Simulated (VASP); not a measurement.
Method: PBE GGA, VASP's PBE PAW potentials (set 64) (plane waves; VASP).

VASP ran on this input.

File KPOINTS:
```
K-points
0
Gamma
9 9 9
```

POSCAR:
```
EuO
1
    0.0000000000     2.5728260000     2.5728260000
    2.5728260000     0.0000000000     2.5728260000
    2.5728260000     2.5728260000     0.0000000000
Eu O
1 1
Direct
  0.0000000000   0.0000000000   0.0000000000
  0.5000000000   0.5000000000   0.5000000000
```

**INCAR**
```
# general
SYSTEM  = EuO
PREC    = Accurate
ENCUT   = 400   # plane-wave cut-off (eV)
LREAL   = .FALSE.   # projection in real space or not
LASPH   = .TRUE.   # aspherical one-centre terms

# electronic loop
EDIFF   = 1E-6
NELM    = 100
ALGO    = Normal   # blocked Davidson
LMAXMIX = 6   # l cut-off of mixed one-centre charges

# smearing
ISMEAR  = -1   # Fermi-Dirac
SIGMA   = 0.136   # width (eV)

# functional
GGA     = PE   # PBE

# spin
ISPIN   = 2

# ions
ISIF    = 2   # forces and stress, cell fixed

# output
LWAVE   = .FALSE.
LCHARG  = .FALSE.
LORBIT  = 11
```

POTCAR, in this order: Eu O (PBE.64 set). Program: vasp_std. The INCAR's line for the spin-polarised start is left out here.

At this cut-off the stress carries a Pulay error, which pulls relaxed volumes low. The run has a spin-polarised start. Other spin orders were not tried in this run.

**Question.** Estimate the energy per atom (σ→0), cell moment, pressure, band gap (on the k-mesh).

**Answer.** 
energy per atom (σ→0): -11.003 eV/atom
cell moment: 6.93 μB
band gap (on the k-mesh): none (metal, semimetal or under 0.01 eV)
pressure: -82.5 kbar

File OSZICAR:
```
...
DAV:  10    -0.220634119287E+02   -0.13686E-02   -0.15129E-01  3403   0.719E+00    0.291E+00
DAV:  11    -0.220574026707E+02    0.60093E-02   -0.36354E-02  4319   0.347E+00    0.849E-01
DAV:  12    -0.220571430095E+02    0.25966E-03   -0.33680E-03  4816   0.657E-01    0.676E-01
DAV:  13    -0.220572429350E+02   -0.99925E-04   -0.27441E-04  4954   0.178E-01    0.469E-01
DAV:  14    -0.220572247847E+02    0.18150E-04   -0.78149E-05  4144   0.139E-01    0.340E-01
DAV:  15    -0.220572450185E+02   -0.20234E-04   -0.39918E-05  4015   0.587E-02    0.723E-02
DAV:  16    -0.220572447203E+02    0.29827E-06   -0.97992E-06  4604   0.496E-02
   1 F= -.22057245E+02 E0= -.22006764E+02  d E =-.100962E+00  mag=     6.9262
```

The structure comes from a computed database's EuO entry; how it stands against other phases isn't given here. The cell was not relaxed at this level.
